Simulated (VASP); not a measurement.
Output of a VASP run:

OSZICAR:
```
       N       E                     dE             d eps       ncg     rms          rms(c)
DAV:   1     0.153234866361E+03    0.15323E+03   -0.92802E+03  2024   0.142E+03
DAV:   2    -0.143133522757E+02   -0.16755E+03   -0.16077E+03  2272   0.501E+02
DAV:   3    -0.238533239005E+02   -0.95400E+01   -0.89988E+01  2984   0.946E+01
DAV:   4    -0.244011668251E+02   -0.54784E+00   -0.54227E+00  3012   0.228E+01
DAV:   5    -0.244220514736E+02   -0.20885E-01   -0.20883E-01  3200   0.372E+00    0.133E+01
DAV:   6    -0.206740089128E+02    0.37480E+01   -0.19994E+01  3120   0.392E+01    0.394E+00
DAV:   7    -0.205355903892E+02    0.13842E+00   -0.81679E-01  2896   0.969E+00    0.234E+00
DAV:   8    -0.205318686534E+02    0.37217E-02   -0.10992E-01  3080   0.390E+00    0.693E-01
DAV:   9    -0.205298488043E+02    0.20198E-02   -0.14940E-02  2884   0.133E+00    0.330E-01
DAV:  10    -0.205302175579E+02   -0.36875E-03   -0.11173E-03  3124   0.441E-01    0.737E-02
DAV:  11    -0.205301864328E+02    0.31125E-04   -0.21078E-04  2864   0.116E-01    0.214E-02
DAV:  12    -0.205301870785E+02   -0.64567E-06   -0.12442E-05  3012   0.431E-02    0.570E-03
DAV:  13    -0.205301866649E+02    0.41354E-06   -0.63050E-07  1724   0.125E-02
   1 F= -.20530187E+02 E0= -.20530343E+02  d E =-.205302E+02
       N       E                     dE             d eps       ncg     rms          rms(c)
DAV:   1    -0.206755766339E+02   -0.14539E+00   -0.53950E+00  2148   0.370E+01    0.307E+00
DAV:   2    -0.205461102152E+02    0.12947E+00   -0.53783E-01  2644   0.108E+01    0.119E+00
DAV:   3    -0.205181126498E+02    0.27998E-01   -0.74410E-02  3268   0.273E+00    0.336E-01
DAV:   4    -0.205184980738E+02   -0.38542E-03   -0.22694E-02  3404   0.139E+00    0.325E-01
DAV:   5    -0.205196827088E+02   -0.11846E-02   -0.86913E-04  2524   0.294E-01    0.210E-01
DAV:   6    -0.205212299239E+02   -0.15472E-02   -0.48086E-03  3448   0.483E-01    0.489E-02
DAV:   7    -0.205212061644E+02    0.23759E-04   -0.16235E-04  2736   0.114E-01    0.302E-02
DAV:   8    -0.205212081159E+02   -0.19514E-05   -0.24828E-05  3204   0.633E-02    0.748E-03
DAV:   9    -0.205212097825E+02   -0.16667E-05   -0.11757E-06  1452   0.143E-02    0.141E-03
DAV:  10    -0.205212099040E+02   -0.12145E-06   -0.22766E-07  1236   0.623E-03
   2 F= -.20521210E+02 E0= -.20521339E+02  d E =0.897676E-02
       N       E                     dE             d eps       ncg     rms          rms(c)
DAV:   1    -0.206043561559E+02   -0.83146E-01   -0.24397E+00  2116   0.248E+01    0.218E+00
DAV:   2    -0.205428726335E+02    0.61484E-01   -0.21249E-01  2480   0.699E+00    0.773E-01
DAV:   3    -0.205310627891E+02    0.11810E-01   -0.41683E-02  3440   0.208E+00    0.246E-01
DAV:   4    -0.205318931996E+02   -0.83041E-03   -0.50536E-03  3560   0.630E-01    0.208E-01
DAV:   5    -0.205330115976E+02   -0.11184E-02   -0.16185E-03  3712   0.298E-01    0.724E-02
DAV:   6    -0.205331926206E+02   -0.18102E-03   -0.55589E-04  3024   0.199E-01    0.411E-02
DAV:   7    -0.205331703764E+02    0.22244E-04   -0.16968E-04  3292   0.131E-01    0.116E-02
DAV:   8    -0.205331696203E+02    0.75606E-06   -0.53698E-06  2256   0.283E-02
   3 F= -.20533170E+02 E0= -.20533317E+02  d E =-.298296E-02
```

OUTCAR:
```
------------------------ aborting loop because EDIFF is reached ----------------------------------------
  FORCE on cell =-STRESS in cart. coord.  units (eV):
  Direction    XX          YY          ZZ          XY          YZ          ZX
  --------------------------------------------------------------------------------------
  Total       -0.0004849     -0.0004849     -0.0004849      0.0000000      0.0000000      0.0000000
  in kB       -0.0343828     -0.0343828     -0.0343828      0.0000000      0.0000000      0.0000000
  external PRESSURE =      -0.0343828 kB  Pullay stress =       0.0000000 kB
  volume of cell :       22.60
      direct lattice vectors                 reciprocal lattice vectors
    -0.000000000  2.243895360  2.243895360    -0.222826790  0.222826790  0.222826790
     2.243895360  0.000000000  2.243895360     0.222826790 -0.222826790  0.222826790
     2.243895360  2.243895360  0.000000000     0.222826790  0.222826790 -0.222826790
  FREE ENERGIE OF THE ION-ELECTRON SYSTEM (eV)
  ---------------------------------------------------
  free  energy   TOTEN  =       -20.5331696203 eV

  energy  without entropy=      -20.5336117359  energy(sigma->0) =      -20.53331699

 reached required accuracy - stopping structural energy minimisation
```
(Selected blocks of OUTCAR.)

**POSCAR**
```
NbC
1
    0.0000000000     2.2350000000     2.2350000000
    2.2350000000     0.0000000000     2.2350000000
    2.2350000000     2.2350000000     0.0000000000
Nb C
1 1
Direct
  0.0000000000   0.0000000000   0.0000000000
  0.5000000000   0.5000000000   0.5000000000
```

Problem. Reconstruct the remaining input files.

Solution. One answer among several that fit: the input of the run itself, PW91 GGA, plane waves, VASP's PBE PAW potentials (set 64).

File KPOINTS:
```
Automatic mesh
0
Gamma
13 13 13
0 0 0
```

### INCAR
```
SYSTEM = NbC
PREC = Accurate
ENCUT = 520
EDIFF = 1E-6
NELM = 100
ALGO = Normal
LREAL = .FALSE.
LASPH = .TRUE.
ISMEAR = 1
SIGMA = 0.1
GGA = 91
LMAXMIX = 4
LWAVE = .FALSE.
LCHARG = .FALSE.
IBRION = 2
ISIF = 3
NSW = 60
EDIFFG = -0.01
```

POTCAR, in this order: Nb_sv C (PBE.64 set). Program: vasp_std.

The compound is NbC in the rock salt structure. This run relaxes it. Symmetry was kept, so distortions that lower it aren't found. The electron count is odd and the run is not spin-polarised, which forces a metal.
